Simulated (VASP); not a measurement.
The system is Zr2SnSb3.

```
Sn Zr Sb
1.0
     4.15650   -0.05238    0.13601
    -0.05238    4.11404   -0.15461
     0.30019   -0.34126    8.79236
Sn Zr Sb
1 2 3
Cartesian
  0.0254 0.0810 0.0536
  0.2325 1.8015 6.3149
  2.2283 -0.0429 2.3853
  2.2993 1.6940 8.7173
  4.0722 1.9589 3.5160
  2.1458 3.8695 5.3101
```

The cell was built by a generator and needn't be a form met in nature.

```yaml
Program: VASP 6.6.1
Task: relaxation of cell and atoms
Functional: PBE
Potentials_or_basis: VASP PAW PBE potentials, release 64 (Sn_d, Zr_sv, Sb)
Cutoff: 600 eV
k_mesh: 4 × 5 × 2, shifted
Occupations: fermi-dirac, width 0.1 eV
Spin: no spin polarisation
```

At the start: pressure -0.4 GPa; volume 24.99 Å³/atom.

Question: Where does the relaxation end?

Answer: Over 23 steps the energy falls by 72.5 meV/atom and the volume is 24.45 Å³/atom (-2.2 %); space group P-4m2 (No. 115, to 0.05 Å).

Step by step:
```tsv
step	energy change (eV)	largest force (eV/Å)	pressure (GPa)	volume (Å³)
1	0.0000	1.1221	-0.40	149.94
2	-0.3192	0.5987	-0.57	148.44
3	-0.3597	0.5450	-0.23	147.64
4	-0.4121	0.2992	0.18	146.59
5	-0.4144	0.2432	0.33	146.31
6	-0.4230	0.1439	-0.32	147.38
7	-0.4237	0.1184	-0.56	147.77
8	-0.4285	0.1537	0.09	146.63
9	-0.4285	0.1558	0.11	146.60
10	-0.4309	0.1134	0.09	146.62
11	-0.4330	0.0594	0.06	146.67
12	-0.4330	0.0631	0.05	146.68
13	-0.4340	0.0434	-0.10	146.95
14	-0.4340	0.0416	-0.13	146.99
15	-0.4345	0.0265	0.14	146.52
16	-0.4345	0.0282	0.10	146.59
17	-0.4348	0.0269	0.00	146.76
18	-0.4348	0.0269	0.00	146.76
19	-0.4350	0.0203	-0.02	146.80
20	-0.4351	0.0163	-0.04	146.83
21	-0.4351	0.0173	-0.05	146.85
22	-0.4352	0.0097	0.11	146.58
23	-0.4352	0.0098	0.04	146.69
```

Final structure:
```
Sn Zr Sb
1.0
     4.09054    0.00051   -0.00126
    -0.00004    4.10078   -0.00007
     0.00180   -0.00528    8.74486
Sn Zr Sb
1 2 3
Direct
  0.99345 0.00930 0.99942
  0.99389 0.50896 0.73565
  0.49376 0.00962 0.26349
  0.49350 0.50920 0.99984
  0.99416 0.50983 0.38577
  0.49422 0.00872 0.61360
```

Caveat: the k mesh is coarse (spacing up to 0.38 Å⁻¹), so the values aren't converged.

The PBE cell relaxation behind this (6 atoms in its input) took 17 min on one MPI rank of Intel Xeon 6975P-C (Granite Rapids). Command: `mpirun -np 1 vasp_std > vasp.out`. The host was shared with other jobs, which can slow a run.
